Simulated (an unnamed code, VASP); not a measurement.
# TiSeS in VASP and in the unnamed code

```xyz
3
Lattice="3.4271 0.0000 0.0000 -1.7135 2.9679 0.0000 0.0000 0.0000 32.0000" Properties=species:S:1:pos:R:3 pbc="T T T"
Ti    0.0000    0.0000   16.0939
S     0.0000    1.9786   17.4482
Se    1.7135    0.9893   14.4580
```

The cell was built by a generator and needn't be a form met in nature.

Alike in both runs: functional PBE; dispersion D3(BJ); k mesh 15 × 15 × 1; occupations gaussian, width 0.1 eV; no spin polarisation.

The unnamed code relaxed the structure, and its values are those at the end. VASP's run is a single point on that final structure, the one shown.

|  | VASP | unnamed code |
| --- | --- | --- |
| version | VASP 6.6.1 | unnamed code |
| potentials or method | VASP PAW PBE potentials, release 64 (Ti_sv, S, Se) | scalar-relativistic, plane waves, PAW |
| plane-wave cutoff (eV) | 520 | 420 |
| valence electrons in the cell | 24 | 34 |

```tsv
	VASP	unnamed code	unnamed code less VASP
gap on the k mesh at the Fermi level (eV)	none	none	-
rms of the force components (eV/Å)	0.007	0.000	-0.0068
work function, face that differs most (eV)	5.44	5.45	+0.014
```

A gap of «none» marks a metal or a gap that the smearing closes. With one functional, cell and mesh, what is left measures potentials, basis and numerics. The two sets of potentials don't hold the same shells in valence.
